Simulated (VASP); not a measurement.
A convergence study with VASP on Mg (space group no. 194 when undisturbed): a few settings are varied, all else stays as given below, so the limit is that of these other settings. One atom is moved off its site, so that forces are finite.

```yaml
crystal:
  lattice:
    - [1.60018, -2.77160, 0.00000]
    - [1.60018, 2.77160, 0.00000]
    - [0.00000, 0.00000, 5.19437]
  atoms:
    - { symbol: Mg, position: [0.33333, 0.66667, 0.25963] }
    - { symbol: Mg, position: [0.66667, 0.33333, 0.75000] }
```

These are LDA (Ceperley-Alder, Perdew-Zunger), VASP's LDA PAW potentials (set 64) (plane waves; VASP 6.6.1) values and carry that method's errors. The last row used: 300 eV cut-off, 22×22×12 Γ-centred mesh, tetrahedra with Blöchl corrections, potentials Mg.

```csv
setting,E (eV/atom),pressure (GPa),largest force (eV/Å),irreducible k-points
5×5×3 mesh,-1.8181,-3.13,0.105,12
6×6×4 mesh,-1.7552,-2.87,0.120,24
8×8×4 mesh,-1.7949,-3.04,0.098,35
9×9×5 mesh,-1.7893,-2.74,0.118,50
12×12×6 mesh,-1.7937,-2.75,0.115,100
14×14×8 mesh,-1.7962,-2.70,0.111,168
18×18×10 mesh,-1.7950,-2.64,0.116,330
22×22×12 mesh,-1.7951,-2.60,0.113,564
```

Left out are rungs that failed or repeat a setting and relaxations that didn't move; long series are thinned to 24 rows.

The structure is a typed Mg crystal (space group no. 194). The cell was not relaxed at this level, it is distorted from the ideal structure.
